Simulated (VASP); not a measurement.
Consider the following.

```
CdI2
1.0
    2.12000    -3.67195     0.00000
    2.12000     3.67195     0.00000
    0.00000     0.00000     6.86000
Cd I
1 2
Direct
  0.00000   0.00000   0.00000
  0.33333   0.66667   0.24900
  0.66667   0.33333   0.75100
```

Calculation: PBE GGA, VASP's PBE PAW potentials (set 64) (plane waves; VASP). Run with 300 eV cut-off, 6×6×3 Γ-centred mesh, Fermi-Dirac smearing of 0.050 eV, potentials Cd I.

At this cut-off the stress carries a Pulay error, which pulls relaxed volumes low.

Q: Give the stress tensor in GPa (positive for a compressed cell).

A: 
```
2.07  0.00  0.00
0.00  2.07  0.00
0.00  0.00  2.07
```
The pressure is its mean diagonal, 2.07 GPa.

The structure is a typed CdI2 crystal (P-3m1). The cell was not relaxed at this level.
